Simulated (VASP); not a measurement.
Given:

```
Ag
1.0
    0.00000     2.07058     2.07058
    2.07058     0.00000     2.07058
    2.07058     2.07058     0.00000
Ag
1
Direct
  0.00000   0.00000   0.00000
```

Level of theory: PBE GGA, VASP's PBE PAW potentials (set 64) (plane waves; VASP). Run with 480 eV cut-off, 18×18×18 Γ-centred mesh, first-order Methfessel-Paxton smearing of 0.10 eV, potentials Ag.

Each row applies one change to this cell, which was relaxed at other settings and keeps the small stress of the first row; at a fixed cut-off the stress holds a Pulay part, so it need not integrate to ΔE exactly. Stress is in GPa, positive when the cell is compressed.

| change | ΔE (meV/atom) | σxx | σyy | σzz | largest shear component, with its sign (GPa) | largest force (eV/Å) |
|---|---|---|---|---|---|---|
| none | 0.0 | 0.36 | 0.36 | 0.36 | 0.00 | 0.000 |
| uniaxial strain of +0.5 % along z | 0.0 | -0.03 | -0.03 | -0.22 | 0.00 | 0.000 |
| uniaxial strain of -0.5 % along z | 0.4 | 0.78 | 0.78 | 0.95 | 0.00 | 0.000 |
| uniaxial strain of +1.0 % along z | 0.2 | -0.41 | -0.41 | -0.80 | 0.00 | 0.000 |
| uniaxial strain of -1.0 % along z | 1.0 | 1.22 | 1.22 | 1.56 | 0.00 | 0.000 |
| uniaxial strain of +1.5 % along z | 0.8 | -0.76 | -0.76 | -1.35 | 0.00 | 0.000 |
| uniaxial strain of -1.5 % along z | 2.1 | 1.66 | 1.66 | 2.20 | 0.00 | 0.000 |
| uniaxial strain of +2.0 % along z | 1.7 | -1.11 | -1.11 | -1.86 | 0.00 | 0.000 |
| uniaxial strain of -2.0 % along z | 3.4 | 2.12 | 2.12 | 2.87 | 0.00 | 0.000 |
| uniaxial strain of +2.5 % along z | 2.9 | -1.44 | -1.44 | -2.36 | 0.00 | 0.000 |
| uniaxial strain of -2.5 % along z | … | … | … | … | … | … |
| uniaxial strain of +3.0 % along z | … | … | … | … | … | … |
| uniaxial strain of -3.0 % along z | 7.4 | 3.11 | 3.11 | 4.29 | 0.00 | 0.000 |

**Question.** Complete the blanks.

**Answer.** 
- uniaxial strain of +3.0 % along z, ΔE (meV/atom): 4.3
- uniaxial strain of +3.0 % along z, σxx: -1.76
- uniaxial strain of +3.0 % along z, σyy: -1.76
- uniaxial strain of +3.0 % along z, σzz: -2.85
- uniaxial strain of +3.0 % along z, largest shear component, with its sign (GPa): 0.00
- uniaxial strain of +3.0 % along z, largest force (eV/Å): 0.000
- uniaxial strain of -2.5 % along z, ΔE (meV/atom): 5.2
- uniaxial strain of -2.5 % along z, σxx: 2.60
- uniaxial strain of -2.5 % along z, σyy: 2.60
- uniaxial strain of -2.5 % along z, σzz: 3.57
- uniaxial strain of -2.5 % along z, largest shear component, with its sign (GPa): 0.00
- uniaxial strain of -2.5 % along z, largest force (eV/Å): 0.000

Failed runs are left out, and for metals the shear rows, which the mesh's noise covers.

The compound is Ag in the fcc structure.
